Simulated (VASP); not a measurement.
These are revPBE GGA, VASP's PBE PAW potentials (set 64) (plane waves; VASP) values and carry that method's errors.

A VASP calculation is set up with these files.

### KPOINTS
```
kpoints
0
Gamma
 9 9 6
0 0 0
```

### INCAR
```
SYSTEM  =  MnSb
PREC  =  Accurate; ENCUT  =  520; LREAL  =  .False.
LASPH  =  .True.
EDIFF  =  1E-7; NELM  =  100; ALGO  =  Normal
LMAXMIX  =  4
ISMEAR  =  1; SIGMA  =  0.1
GGA  =  RE
MAGMOM  =  2*3.4 2*-0.1
ISPIN  =  2
IBRION  =  2; NSW  =  30; ISIF  =  4
EDIFFG  =  -0.01
LWAVE  =  .False.; LCHARG  =  .False.; LORBIT  =  10
```

POSCAR:
```
MnSb
1.0
  2.0922928655  -3.6239576314   0.0000000000
  2.0922928655   3.6239576314   0.0000000000
  0.0000000000   0.0000000000   5.7110707020
Mn Sb
2 2
direct
  0.0000000000   0.0000000000   0.5000000000
  0.0000000000   0.0000000000   0.0000000000
  0.3333330000   0.6666670000   0.2500000000
  0.6666670000   0.3333330000   0.7500000000
```

POTCAR, in this order: Mn_pv Sb (PBE.64 set). Program: vasp_std.

The resulting files:

File OSZICAR:
```
       N       E                     dE             d eps       ncg     rms          rms(c)
DAV:   1     0.302657710667E+03    0.30266E+03   -0.19181E+04  5544   0.142E+03
DAV:   2    -0.944462493838E+01   -0.31210E+03   -0.30219E+03  4970   0.384E+02
DAV:   3    -0.264278756871E+02   -0.16983E+02   -0.16459E+02  6021   0.948E+01
DAV:   4    -0.268152677119E+02   -0.38739E+00   -0.38617E+00  5318   0.137E+01
DAV:   5    -0.268229468890E+02   -0.76792E-02   -0.76770E-02  5728   0.234E+00    0.141E+01
DAV:   6    -0.283548336993E+02   -0.15319E+01   -0.36079E+01  5193   0.574E+01    0.209E+01
DAV:   7    -0.249681915332E+02    0.33866E+01   -0.13642E+01  5001   0.401E+01    0.621E+00
DAV:   8    -0.251018060840E+02   -0.13361E+00   -0.81826E-01  5105   0.492E+00    0.290E+00
DAV:   9    -0.250954505999E+02    0.63555E-02   -0.21762E-01  5217   0.389E+00    0.139E+00
DAV:  10    -0.251012340729E+02   -0.57835E-02   -0.19351E-02  5149   0.102E+00    0.860E-01
DAV:  11    -0.251028841384E+02   -0.16501E-02   -0.32607E-03  5574   0.486E-01    0.429E-01
DAV:  12    -0.251033393144E+02   -0.45518E-03   -0.18716E-03  5490   0.366E-01    0.157E-01
DAV:  13    -0.251033705895E+02   -0.31275E-04   -0.16296E-04  5031   0.894E-02    0.111E-01
DAV:  14    -0.251034040379E+02   -0.33448E-04   -0.13914E-04  5375   0.906E-02    0.391E-02
DAV:  15    -0.251034050211E+02   -0.98315E-06   -0.64901E-06  4905   0.219E-02    0.146E-02
DAV:  16    -0.251034044210E+02    0.60011E-06   -0.10714E-06  5424   0.638E-03    0.395E-03
DAV:  17    -0.251034045336E+02   -0.11260E-06   -0.30618E-07  4447   0.445E-03    0.296E-03
DAV:  18    -0.251034048368E+02   -0.30324E-06   -0.10253E-07  2735   0.249E-03    0.122E-03
DAV:  19    -0.251034048752E+02   -0.38396E-07   -0.33373E-08  2468   0.157E-03
   1 F= -.25103405E+02 E0= -.25103296E+02  d E =-.251034E+02  mag=     6.6852
       N       E                     dE             d eps       ncg     rms          rms(c)
DAV:   1    -0.251041826452E+02   -0.77781E-03   -0.20506E-02  4882   0.110E+00    0.191E-01
DAV:   2    -0.251037366511E+02    0.44599E-03   -0.10439E-03  5526   0.320E-01    0.114E-01
DAV:   3    -0.251036278383E+02    0.10881E-03   -0.57271E-04  5312   0.270E-01    0.950E-02
DAV:   4    -0.251035547007E+02    0.73138E-04   -0.17173E-04  5442   0.120E-01    0.258E-02
DAV:   5    -0.251035592110E+02   -0.45104E-05   -0.11580E-05  5115   0.252E-02    0.106E-02
DAV:   6    -0.251035570007E+02    0.22103E-05   -0.16648E-06  5407   0.991E-03    0.535E-03
DAV:   7    -0.251035554941E+02    0.15067E-05   -0.46688E-07  4330   0.617E-03    0.239E-03
DAV:   8    -0.251035553080E+02    0.18605E-06   -0.31114E-08  2436   0.159E-03    0.820E-04
DAV:   9    -0.251035552803E+02    0.27672E-07   -0.10832E-08  2426   0.858E-04
   2 F= -.25103555E+02 E0= -.25103450E+02  d E =-.150405E-03  mag=     6.6842
       N       E                     dE             d eps       ncg     rms          rms(c)
DAV:   1    -0.251045537827E+02   -0.99847E-03   -0.30548E-02  4880   0.134E+00    0.232E-01
DAV:   2    -0.251038859805E+02    0.66780E-03   -0.15364E-03  5522   0.388E-01    0.138E-01
DAV:   3    -0.251037292921E+02    0.15669E-03   -0.84506E-04  5307   0.328E-01    0.116E-01
DAV:   4    -0.251036212592E+02    0.10803E-03   -0.25626E-04  5440   0.147E-01    0.314E-02
DAV:   5    -0.251036268855E+02   -0.56262E-05   -0.17138E-05  5086   0.306E-02    0.129E-02
DAV:   6    -0.251036240866E+02    0.27989E-05   -0.24293E-06  5394   0.120E-02    0.651E-03
DAV:   7    -0.251036222879E+02    0.17987E-05   -0.68923E-07  4650   0.750E-03    0.290E-03
DAV:   8    -0.251036220659E+02    0.22202E-06   -0.43405E-08  2424   0.184E-03    0.993E-04
DAV:   9    -0.251036220374E+02    0.28559E-07   -0.15567E-08  2418   0.101E-03
   3 F= -.25103622E+02 E0= -.25103522E+02  d E =-.217162E-03  mag=     6.6830
```

File OUTCAR:
```
------------------------ aborting loop because EDIFF is reached ----------------------------------------
  FORCE on cell =-STRESS in cart. coord.  units (eV):
  Direction    XX          YY          ZZ          XY          YZ          ZX
  --------------------------------------------------------------------------------------
  Total       -0.9623450     -0.9623451     -0.9606762      0.0000000      0.0000000      0.0000000
  in kB      -17.8027982    -17.8027990    -17.7719267      0.0000000      0.0000000      0.0000000
  external PRESSURE =     -17.7925080 kB  Pullay stress =       0.0000000 kB
  volume of cell :       86.61
      direct lattice vectors                 reciprocal lattice vectors
     2.089394266 -3.618937105 -0.000000000     0.239303806 -0.138162114  0.000000000
     2.089394266  3.618937105 -0.000000000     0.239303806  0.138162114  0.000000000
     0.000000000  0.000000000  5.726927543     0.000000000  0.000000000  0.174613699
 POSITION                                       TOTAL-FORCE (eV/Angst)
 -----------------------------------------------------------------------------------
      0.00000      0.00000      2.86346         0.000000     -0.000000      0.000000
      0.00000      0.00000     -0.00000         0.000000     -0.000000      0.000000
      2.08939      1.20631      1.43173        -0.000000      0.000000     -0.000000
      2.08939     -1.20631      4.29520         0.000000     -0.000000      0.000000
 -----------------------------------------------------------------------------------
    total drift:                                0.000000     -0.000000      0.000000
  FREE ENERGIE OF THE ION-ELECTRON SYSTEM (eV)
  ---------------------------------------------------
  free  energy   TOTEN  =       -25.1036220374 eV

  energy  without entropy=      -25.1033214225  energy(sigma->0) =      -25.10352183

 total charge

# of ion       s       p       d       tot
------------------------------------------
    1        0.271   6.206   5.025  11.501
    2        0.271   6.206   5.025  11.501
    3        1.139   1.257   0.040   2.437
    4        1.139   1.257   0.040   2.437
--------------------------------------------------
tot          2.820  14.926  10.131  27.877

 magnetization (x)

# of ion       s       p       d       tot
------------------------------------------
    1        0.036   0.026   3.359   3.420
    2        0.036   0.026   3.359   3.420
    3        0.011  -0.159   0.005  -0.143
    4        0.011  -0.159   0.005  -0.143
--------------------------------------------------
tot          0.094  -0.267   6.728   6.554

 reached required accuracy - stopping structural energy minimisation
```
(Selected blocks of OUTCAR.)

**CONTCAR**
```
MnSb
   1.00000000000000
     2.0893942661041334   -3.6189371053166242   -0.0000000000000000
     2.0893942661041334    3.6189371053166242   -0.0000000000000000
     0.0000000000000000    0.0000000000000000    5.7269275429537378
  Mn              Sb
     2     2
Direct
     0.0000000000000000    0.0000000000000000    0.5000000000000000
     0.0000000000000000    0.0000000000000000    0.0000000000000000
     0.3333330000000032    0.6666669999999968    0.2500000000000000
     0.6666669999999968    0.3333330000000032    0.7500000000000000
```

The compound is MnSb in the NiAs type structure. This cell is one point of a volume scan, at 1.03 of the reference volume. Symmetry was kept, so distortions that lower it aren't found.
